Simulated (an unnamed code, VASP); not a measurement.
**NaP3 in two plane-wave programs**

One calculation is typed for both programs; each brings its own data sets. How far apart do they land? The cell is generated by rule, not measured, and may not be a known phase. The cell is taken from a series of runs on this material, whose earlier steps may have relaxed, scaled, displaced or heated it; both programs get it as it stands.

Method: plane waves, with VASP 6.6.1 beside it; PBEsol, in the unnamed code.

The structure was built from a prototype and need not be the compound's stable phase.

**1. Set-up**

It takes space group R-3m (No. 166, trigonal). The conventional cell has a = 5.892 Å, b = 5.892 Å, c = 15.307 Å, α = 90.00°, β = 90.00°, γ = 120.00°. Na has 12 P at 3.05 to 3.31 Å nearest. P has 6 P at 2.25 to 3.28 Å and 4 Na at 3.05 to 3.31 Å nearest. Farther neighbours are not listed.

**2. The unnamed code: relaxation of cell and atoms, PBEsol**

The unnamed code runs on its default PAW (the set named soft_2) files.

The relaxed volume is the usual yardstick between codes: in a stiff, nearly cubic crystal its relative difference is about their pressure difference at one cell divided by the bulk modulus.

Contents of input.yaml:

```yaml
crystal:
  lattice:
    - [2.9461185749, 1.7009423523, 5.1024749838]
    - [-2.9461185749, 1.7009423523, 5.1024749838]
    - [0.0, -3.4018847046, 5.1024749838]
  atoms:
    - { symbol: Na, position: [0.8041482604, 0.8041482604, 0.8041482604] }
    - { symbol: Na, position: [0.1958517396, 0.1958517396, 0.1958517396] }
    - { symbol: P, position: [0.6680236279, 0.2252597362, 0.2252597362] }
    - { symbol: P, position: [0.3319763721, 0.7747402638, 0.7747402638] }
    - { symbol: P, position: [0.7747402638, 0.3319763721, 0.7747402638] }
    - { symbol: P, position: [0.2252597362, 0.6680236279, 0.2252597362] }
    - { symbol: P, position: [0.7747402638, 0.7747402638, 0.3319763721] }
    - { symbol: P, position: [0.2252597362, 0.2252597362, 0.6680236279] }
kpoints:
  mp_grid: { grid: [9, 9, 9] }
hamiltonian:
  xc: pbesol
scf:
  occupations: { method: methfessel_paxton, width: 0.2 }
output:
  forces: true
  stress: true
  eigenvalues: true
relax:
  adjacent_minimum: "off"
  f_tol: 0.001
  max_steps: 60
  cell: { stress_tol: 0.01 }
```

Command:

```
$ dft run input.yaml --threads 8 --pin off --max-ram 14336MiB --backend cpu --events-out ev --progress --plain --runs-dir out
```

Numbers of over 12 decimals in the logs are rounded to 6 here.

Output:

```text
Engine: dft, aarch64-unknown-linux-gnu
Pseudopotentials: kind: paw
Pseudopotential: Na, paw, valence charge 9, recommended cutoff 420 eV (normal), Na.paw
Pseudopotential: P, paw, valence charge 5, recommended cutoff 420 eV (normal), P.paw
Functional definition: PBEsol
  exchange = pbesol_x
  correlation = pbesol_c
Crystal: 8 atoms, lattice volume = 153.416 Å³
Basis set: ecut = 420 eV, 2981 PW (Γ), exchange–correlation on 90×90×90 points (8 copies of the dense FFT grid, shifted against one another)
Bands: 32, of which v1, the nominal top of the filled ones, is band 24 counted from 1 (23 counted from 0)
Symmetry: 12 space group operations
Space group: R-3m (ITA 166), of the structure as read, at distance tolerance 5.4e-5 Å
k-points: 85 of 729
Non-local potential: Na, projectors of the file, l = 0: 3, l = 1: 2, l = 2: 1
Non-local potential: P, projectors of the file, l = 0: 2, l = 1: 2, l = 2: 2
PAW form: soft (Blöchl's): semilocal exchange-correlation on the pseudo side does not see the compensation charge
PAW frozen core: Na, regenerated for the run's functional, and the local potential with it (the file was generated under x = pbe(κ = 0.804, μ = 0.219515), c = pbe(β = 0.066725))
PAW frozen core: P, regenerated for the run's functional, and the local potential with it (the file was generated under x = pbe(κ = 0.804, μ = 0.219515), c = pbe(β = 0.066725))
PAW one-centre angular grid: Na, 110 points (default); XC on 64 Gauss nodes
PAW one-centre angular grid: P, 110 points (default); XC on 64 Gauss nodes
Initial density: superposition of atomic densities (neutral atoms: chi_scale 0, normalization atom), corrected by the library's trained network
Initial wavefunctions: pseudopotential atomic-orbital guess
Functional: x = pbesol(κ = 0.804, μ = 0.123457), c = pbesol(β = 0.046)
SCF iter   1: F=—  HF=-7391.941278 eV  |F-HF|=—  |Δ(HF+E_count)|=         —  Δρ=5.40e-3  dr2=5.61e-2  ethr=1.77e-3  ⟨swp⟩=8.9  Hψ=15069  notcnv=0
preconditioner: auto → Kerker (q_TF=auto, 2.248 Å⁻¹)  [metal: Δε(μ)=0.011 eV  Ē_g=8.520 eV  σ=0.200 eV  W_gap=0.04  n_scr=26 (ndim 8)  ℏωp=17.0 eV  f_vac=0.000  D(μ)=2.09/eV (n_scr^D=14)]
SCF iter   2: F=—  HF=-7391.926675 eV  |F-HF|=—  |Δ(HF+E_count)|=   1.46e-2  S|Δr|=    0.00e0  Δρ=3.06e-3  dr2=2.00e-2  ethr=1.17e-4  ⟨swp⟩=2.0  Hψ=4026  notcnv=0
SCF iter   3: F=—  HF=-7391.921540 eV  |F-HF|=—  |Δ(HF+E_count)|=   5.13e-3  S|Δr|=    0.00e0  Δρ=4.01e-4  dr2=2.01e-4  ethr=4.16e-5  ⟨swp⟩=2.0  Hψ=3650  notcnv=0
SCF iter   4: F=—  HF=-7391.921549 eV  |F-HF|=—  |Δ(HF+E_count)|=   8.72e-6  S|Δr|=    0.00e0  Δρ=1.26e-4  dr2=5.88e-5  ethr=4.18e-7  ⟨swp⟩=2.3  Hψ=4623  notcnv=0
SCF iter   5: F=—  HF=-7391.921584 eV  |F-HF|=—  |Δ(HF+E_count)|=   3.57e-5  S|Δr|=    0.00e0  Δρ=4.38e-5  dr2=5.97e-6  ethr=1.22e-7  ⟨swp⟩=2.6  Hψ=4533  notcnv=0
SCF iter   6: F=—  HF=-7391.921584 eV  |F-HF|=—  |Δ(HF+E_count)|=   4.14e-7  S|Δr|=    0.00e0  Δρ=2.64e-5  dr2=1.79e-6  ethr=1.24e-8  ⟨swp⟩=2.1  Hψ=3985  notcnv=0
SCF iter   7: F=—  HF=-7391.921584 eV  |F-HF|=—  |Δ(HF+E_count)|=   4.26e-7  S|Δr|=    0.00e0  Δρ=4.54e-6  dr2=1.02e-7  ethr=3.74e-9  ⟨swp⟩=2.0  Hψ=4623  notcnv=0
SCF iter   8: F=-7391.921584 eV  HF=-7391.921584 eV  |F-HF|=6.37e-11  |Δ(HF+E_count)|=   4.33e-9  S|Δr|=    0.00e0  Δρ=1.33e-6  dr2=7.22e-9  ethr=2.08e-10  ⟨swp⟩=11.6  Hψ=12797  notcnv=0
SCF 1 converged in 8 iterations: F = -7391.921584 eV  dr2 = 7.22e-9
  greatest PAW one-centre occupation: 0.999 electrons in one spin orbital (limit 2), on the Na atom at site 1 (counted from 0), in its partial waves of l = 0
relax step   1: F+E_penalty+E_count = -7391.92158364 eV  Δ(F+E_penalty+E_count) = +0.000e0 eV  max|allowed force component| = 2.768e-2 eV/Å  Δτ_max = 0.0000 Å  P = -0.022 GPa  Ω = 153.416 Å³  (8 SCF iters, dr2 threshold 1.00e-7 eV, accepted)
[...]
relax step   4: F+E_penalty+E_count = -7391.92196973 eV  Δ(F+E_penalty+E_count) = -1.125e-5 eV  max|allowed force component| = 1.515e-3 eV/Å  Δτ_max = 0.0010 Å  P = -0.007 GPa  Ω = 153.714 Å³  energy of the carried Pulay correction = -4.273e-5 eV  (5 SCF iters, dr2 threshold 2.53e-9 eV, accepted)
[...]
relax step   5: F+E_penalty+E_count = -7391.92197342 eV  Δ(F+E_penalty+E_count) = -3.697e-6 eV  max|allowed force component| = 1.296e-3 eV/Å  Δτ_max = 0.0002 Å  P = +0.005 GPa  Ω = 153.692 Å³  energy of the carried Pulay correction = -3.963e-5 eV  (4 SCF iters, dr2 threshold 3.71e-10 eV, accepted)
[...]
relax step   6: F+E_penalty+E_count = -7391.92197343 eV  Δ(F+E_penalty+E_count) = -3.054e-9 eV  max|allowed force component| = 5.787e-5 eV/Å  Δτ_max = 0.0001 Å  P = -0.000 GPa  Ω = 153.695 Å³  energy of the carried Pulay correction = -4.002e-5 eV  (4 SCF iters, dr2 threshold 1.05e-10 eV, accepted)
[...]
relax step   7: F+E_penalty+E_count = -7391.92201288 eV  Δ(F+E_penalty+E_count) = -3.945e-5 eV  max|allowed force component| = 5.298e-5 eV/Å  Δτ_max = 0.0000 Å  P = +0.000 GPa  Ω = 153.695 Å³  stress off target by 4.82e-4 GPa  SCF on the basis re-selected at this cell (its energy is not comparable with the rows above)  (6 SCF iters)
basis re-selected at this cell: Δ(F+E_penalty+E_count) = -3.945e-5 eV, ΔP = +0.001 GPa vs the last step (what re-selecting the basis moved, of the pressure what is left beyond the Pulay correction that the steps carried, after the strain that the cell walked since its last selection, with what the two solves' SCF thresholds leave and, on support functions, any second-order correction that the steps lacked; it is no m [...]
SCF converged after 6 iterations
Stability not checked: this state was not tested for a lower state beside it, because cold or Methfessel-Paxton smearing, or corrected tetrahedra, fill the levels in a way that the test cannot read (fill_not_monotonic; see scf.lower_state_search)
Free energy (F): -7391.922013 eV
Harris-Foulkes:  -7391.922013 eV  (|F-HF|=2.73e-12)
Internal energy: -7391.926644 eV  (E = F + TS)
E sigma→0 (E₀):  -7391.923171 eV
Entropy (-TS):   0.004632 eV (0.579 meV/atom)
Fermi energy:    6.850421 eV
--- Per-component energies (eV) ---
  E_band       = -370.426257
  E_kinetic    = 662.935330
  E_local      = -3018.694713  (includes V_loc(G=0)·N_el)
  E_nonlocal   = 435.689397
  E_hartree    = 1068.364165
  E_xc         = -442.709136
  E_vxc        = -463.459721  (∫ρ·V_xc dr)
  E_paw        = -3831.303476  (= ΣΔE_a)
  E_vpaw       = -123.624760  (= ΣTr[D̂ρ^β])
  E_aug_tail   = -0.000031  (compensation charges beyond the density's cutoff)
  E_ewald      = -2266.594143
  E_core_change = 0.385964  (= ΣΔE_core)
  E_smearing   = 0.004632  (= −TS)
  E_closure    = -0.000000  (closes the sum)
  Σ components = -7391.922013   (vs F -7391.922013, Δ=0.00e0)
--- Forces (eV/Å), atoms counted from 1 ---
  atom   1  Na    -0.00000000    -0.00000000    -0.00005298
  atom   2  Na     0.00000000     0.00000000     0.00005298
  atom   3  P      0.00001230     0.00000710     0.00004872
  atom   4  P     -0.00001230    -0.00000710    -0.00004872
  atom   5  P      0.00001230    -0.00000710    -0.00004872
  atom   6  P     -0.00001230     0.00000710     0.00004872
  atom   7  P      0.00000000     0.00001421    -0.00004872
  atom   8  P      0.00000000    -0.00001421     0.00004872
  max |Σ_I F_I| component: 3.93e-17 eV/Å
--- Stress (GPa, compression-positive) ---
        0.000482      -0.000000       0.000000
       -0.000000       0.000482       0.000000
        0.000000       0.000000       0.000105
  P = ⅓ Tr σ = 0.0004 GPa (0.004 kbar)
--- Band table (eV; the first three rows and the last of 85) ---
  k-point 0: bands = [... 20 lower, 3.4933, 4.6696, 7.2260, 7.9297, 7.9297, 8.0580, 8.9835, 8.9835, ... 4 higher]
  k-point 1: bands = [... 20 lower, 3.8621, 4.4147, 7.3009, 7.4492, 7.7164, 8.2559, 8.7095, 9.0456, ... 4 higher]
  k-point 2: bands = [... 20 lower, 4.1112, 4.5228, 6.3279, 7.3776, 7.5675, 8.1518, 8.6939, 8.7819, ... 4 higher]
  k-point 84: bands = [... 20 lower, 4.4257, 5.0268, 7.3120, 7.4988, 7.7298, 8.0782, 8.3316, 9.3227, ... 4 higher]
--- Relaxed structure (6 steps of the walk, 6 accepted, 1 SCFs on fresh bases) ---
  F+E_penalty+E_count = -7391.92201288 eV   max|allowed force component| = 5.298e-5 eV/Å   (the final SCF, on the basis selected at the relaxed cell)
  cell:  # Å, volume = 153.6949 Å³
    - [2.948473, 1.702301, 5.103577]
    - [-2.948473, 1.702301, 5.103577]
    - [0, -3.404603, 5.103577]
  atoms:
    - { symbol: Na, position: [0.803975, 0.803975, 0.803975] }
    - { symbol: Na, position: [0.196025, 0.196025, 0.196025] }
    - { symbol: P, position: [0.669017, 0.224710, 0.224710] }
    - { symbol: P, position: [0.330983, 0.775290, 0.775290] }
    - { symbol: P, position: [0.775290, 0.330983, 0.775290] }
    - { symbol: P, position: [0.224710, 0.669017, 0.224710] }
    - { symbol: P, position: [0.775290, 0.775290, 0.330983] }
    - { symbol: P, position: [0.224710, 0.224710, 0.669017] }
```

Run time: 17 s. Hardware: 8 threads of Arm Neoverse V2, shared host; peak memory 0.81 GiB.

In the SCF lines HF is the Harris–Foulkes energy and dr2 the Hartree energy of the density residual, in eV; the loop may stop once dr2 is under the threshold and the program's other checks hold. Hψ counts applications of the Hamiltonian.

(Part 1 of 2 ends here.)

[Lines on the potential files, build, host, timing and source positions are cut from VASP's logs without a mark.]

[Logs are printed without paths, hosts, clocks, repeated set-up lines and the standing remarks that a program may print on its own settings, such as how far it seeks lower states.]

[Hosts, paths, dates, database ids (printed as entryN), source tags and the programs' standing remarks are cut or masked in the printed files.]

[VASP runs that did not converge can be left out without a line of their own.]
